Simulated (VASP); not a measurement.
These are PBEsol GGA, VASP's PBE PAW potentials (set 64) (plane waves; VASP) values and carry that method's errors.

VASP ran on this input.

### POSCAR
```
MgSe
4.1987010
  0.0000000000   0.7071067933   0.7071067933
  0.7071067933   0.0000000000   0.7071067933
  0.7071067933   0.7071067933   0.0000000000
Mg Se
1 1
Direct
  0.0000000000   0.0000000000   0.0000000000
  0.2500000000   0.2500000000   0.2500000000
```

### INCAR
```
# general
SYSTEM  = MgSe
PREC    = Accurate
ENCUT   = 400
LREAL   = .False.
LASPH   = .True.
ICHARG  = 11

# electronic loop
EDIFF   = 1E-7
NELM    = 100
ALGO    = Normal
LMAXMIX = 4

# smearing
ISMEAR  = 0
SIGMA   = 0.05

# functional
GGA     = PS

# output
LWAVE   = .False.
LCHARG  = .False.
LORBIT  = 11
```

**KPOINTS**
```
k-points along high-symmetry lines
15
Line-mode
Reciprocal
  0.000000   0.000000   0.000000 ! GAMMA
 -0.500000  -0.500000   0.000000 ! X

 -0.500000  -0.500000   0.000000 ! X
 -0.375000  -0.375000   0.250000 ! U

 -0.375000   0.000000   0.375000 ! K
  0.000000   0.000000   0.000000 ! GAMMA

  0.000000   0.000000   0.000000 ! GAMMA
  0.000000   0.000000   0.500000 ! L

  0.000000   0.000000   0.500000 ! L
 -0.500000  -0.250000   0.250000 ! W

 -0.500000  -0.250000   0.250000 ! W
 -0.500000  -0.500000   0.000000 ! X
```

POTCAR, in this order: Mg Se (PBE.64 set). Program: vasp_std. Read from the step before: CHGCAR.

The run wrote:

### OUTCAR
```
 ion  position               nearest neighbor table
   1  0.000  0.000  0.000-   2 2.57   2 2.57   2 2.57   2 2.57
   2  0.250  0.250  0.250-   1 2.57   1 2.57   1 2.57   1 2.57
  LATTYP: Found a face centered cubic cell.
 ALAT       =     5.9378600000
 Subroutine PRICEL returns:
 Original cell was already a primitive cell.
 Subroutine GETGRP returns: Found 24 space group operations
The static configuration has the point symmetry T_d .
The dynamic configuration has the point symmetry T_d .
 Subroutine INISYM returns: Found 24 space group operations
   k-points           NKPTS =     90   k-points in BZ     NKDIM =     90   number of bands    NBANDS=      8
   number of dos      NEDOS =    301   number of ions     NIONS =      2
   total plane-waves  NPLWV =  21952
   dimension x,y,z NGX =    28 NGY =   28 NGZ =   28
   dimension x,y,z NGXF=    56 NGYF=   56 NGZF=   56
   ions per type =               1   1
   PREC   = accura    normal or accurate (medium, high low for compatibility)
   ISTART =      0    job   : 0-new  1-cont  2-samecut
   ICHARG =     11    charge: 1-file 2-atom 10-const
   ISPIN  =      1    spin polarized calculation?
   LNONCOLLINEAR =      F non collinear calculations
   LSORBIT =      F    spin-orbit coupling
   INIWAV =      1    electr: 0-lowe 1-rand  2-diag
   ENCUT  =  400.0 eV  29.40 Ry    5.42 a.u.   6.85  6.85  6.85*2*pi/ulx,y,z
...
```

**OSZICAR**
```
       N       E                     dE             d eps       ncg     rms          rms(c)
DAV:   1     0.201427885961E+02    0.20143E+02   -0.29197E+03  1456   0.617E+02
DAV:   2    -0.638155283136E+01   -0.26524E+02   -0.25261E+02  1936   0.869E+01
DAV:   3    -0.733161898953E+01   -0.95007E+00   -0.95007E+00  1688   0.231E+01
DAV:   4    -0.733572888369E+01   -0.41099E-02   -0.41099E-02  2280   0.174E+00
DAV:   5    -0.733573567797E+01   -0.67943E-05   -0.67943E-05  1776   0.501E-02
DAV:   6    -0.733573569089E+01   -0.12927E-07   -0.12926E-07  2248   0.265E-03
   1 F= -.73357357E+01 E0= -.73357357E+01  d E =-.117279E-16
```

File OUTCAR:
```
 val. band max:        0.6071493406   @ k =   0.0000   0.0000   0.0000

 cond. band min:       3.1274100210   @ k =   0.0000   0.0000   0.0000



 k-point     1 :       0.0000    0.0000    0.0000
  band No.  band energies     occupation
      1     -11.0315      2.00000
      2       0.6071      2.00000
      3       0.6071      2.00000
      4       0.6071      2.00000
      5       3.1274      0.00000
      6       7.6753      0.00000
      7       7.6753      0.00000
      8       7.6753      0.00000

 k-point     2 :      -0.0357   -0.0357    0.0000
  band No.  band energies     occupation
      1     -11.0232      2.00000
      2       0.5142      2.00000
      3       0.5890      2.00000
      4       0.5890      2.00000
      5       3.2412      0.00000
      6       7.6165      0.00000
      7       7.7137      0.00000
      8       7.7137      0.00000

 k-point     3 :      -0.0714   -0.0714    0.0000
  band No.  band energies     occupation
      1     -10.9985      2.00000
      2       0.2767      2.00000
      3       0.5362      2.00000
      4       0.5362      2.00000
      5       3.5387      0.00000
      6       7.4539      0.00000
      7       7.8267      0.00000
      8       7.8267      0.00000

 k-point     4 :      -0.1071   -0.1071    0.0000
  band No.  band energies     occupation
      1     -10.9584      2.00000
      2      -0.0341      2.00000
      3       0.4539      2.00000
      4       0.4539      2.00000
      5       3.9393      0.00000
      6       7.2193      0.00000
      7       8.0088      0.00000
      8       8.0088      0.00000

 k-point     5 :      -0.1429   -0.1429    0.0000
  band No.  band energies     occupation
      1     -10.9042      2.00000
      2      -0.3696      2.00000
      3       0.3491      2.00000
      4       0.3491      2.00000
      5       4.3738      0.00000
      6       6.9463      0.00000
      7       8.2521      0.00000
      8       8.2521      0.00000
...
```

The density is held fixed in this step, so its total energy and stress have no physical meaning.

The structure comes from a computed database's MgSe entry (F-43m); how it stands against other phases isn't given here. The cell was not relaxed at this level.
